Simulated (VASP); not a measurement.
Input of a VASP 6.6.1 run:

The input INCAR:

```
SYSTEM = CeTe
PREC     = Accurate       ! precision mode
ENCUT    = 520            ! plane-wave cutoff, eV
EDIFF    = 1E-6           ! SCF threshold, eV
ISMEAR   = 0              ! smearing method
SIGMA    = 0.05           ! smearing width, eV
LREAL    = .False.        ! projectors in reciprocal space
LASPH    = .True.         ! aspherical terms in the spheres
NELM     = 100            ! most SCF steps
ALGO     = Normal         ! electronic algorithm
ISIF     = 2              ! what is computed and relaxed
LWAVE    = .False.        ! write WAVECAR
LCHARG   = .False.        ! write CHGCAR
ISPIN    = 2              ! spin polarisation
MAGMOM   = 1 0            ! initial moments
LORBIT   = 11             ! projections on sites
NUPDOWN  = 3              ! fixed moment
LMAXMIX  = 6              ! l up to which the mixer works
LDAU     = .True.         ! DFT+U
LDAUTYPE = 2            
LDAUL    = 3 -1           ! shell
LDAUU    = 6 0            ! U, eV
LDAUJ    = 0 0          
LDAUPRINT= 1            
GGA      = PE             ! functional
NBANDS   = 20             ! bands
```

The input KPOINTS:

```
regular mesh
0
Gamma
  7 7 7
  0 0 0
```

File POSCAR:

```
CeTe
1.0
    1.6254355300      0.9384456400      5.1861606600
   -1.6254355300      0.9384456400      5.1861606600
    0.0000000000     -1.8768912900      5.1861606600
Ce Te
1 1
Direct
    0.5000000000      0.5000000000      0.5000000000
    0.0000000000      0.0000000000      0.0000000000
```

Potentials or basis: VASP PAW PBE potentials, release 64 (Ce, Te).

The run is started by

```sh
$ cat potpaw_PBE.64/Ce/POTCAR potpaw_PBE.64/Te/POTCAR > POTCAR
$ mpirun -np 1 vasp_std > vasp.out
```

(1) Predict the pressure.

## Answers

(1) 24.9 GPa.

Caveat: the magnetic or orbital state may not be the lowest; the moment is held away from its start; the total moment is fixed, so each spin has its own Fermi level.

Cost: the PBE+U single point behind this (2 atoms in its input) took 5 min of wall time on one MPI rank of Intel Xeon Platinum 8488C (Sapphire Rapids). The host was shared with other jobs, which can slow a run.
